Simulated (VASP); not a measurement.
A convergence study with VASP on NiO (space group no. 225 when undisturbed): a few settings are varied, all else stays as given below, so the limit is that of these other settings. One atom is moved off its site, so that forces are finite.

```
CELL_PARAMETERS angstrom
      4.15910     2.07955     2.07955
      2.07955     4.15910     2.07955
      2.07955     2.07955     4.15910
ATOMIC_POSITIONS crystal
  Ni 0.00347 0.00347 0.00347
  Ni 0.50000 0.50000 0.50000
  O  0.25000 0.25000 0.25000
  O  0.75000 0.75000 0.75000
```
Starting moments (μB, in the order of the record's atoms Ni Ni O O): 2.0 -2.0 0.0 0.0.

All values below come from PBEsol GGA, VASP's PBE PAW potentials (set 64) (plane waves; VASP). E is the energy extrapolated to zero smearing, not the free energy. The last row used: 400 eV cut-off, 10×10×10 Γ-centred mesh, Fermi-Dirac smearing of 0.020 eV, potentials Ni O.

```
setting       E (eV/atom)  pressure (GPa)  largest force (eV/Å)  irreducible k-points
------------  -----------  --------------  --------------------  --------------------
SIGMA = 1.0       -6.4979            4.44                 0.478                   116
SIGMA = 0.5       -6.2128           -6.46                 0.442                   116
SIGMA = 0.2    (withheld)      (withheld)            (withheld)                   116
SIGMA = 0.1       -6.3247          -12.05                 0.497                   116
SIGMA = 0.02   (withheld)      (withheld)                 0.497                   116
```

**Question.** Some entries are withheld; supply them.

**Answer.** 
- SIGMA = 0.2, E (eV/atom): -6.3111
- SIGMA = 0.2, pressure (GPa): -11.51
- SIGMA = 0.2, largest force (eV/Å): 0.496
- SIGMA = 0.02, E (eV/atom): -6.3254
- SIGMA = 0.02, pressure (GPa): -12.04

VASP warned of too few bands at SIGMA = 1.0.

Left out are rungs that failed or repeat a setting and relaxations that didn't move; long series are thinned to 24 rows.

The structure is a typed NiO crystal (space group no. 225). The cell was not relaxed at this level, and one Ni atom is moved off its ideal site. At SIGMA = 1.0 the highest band is occupied, so that row needs more bands.
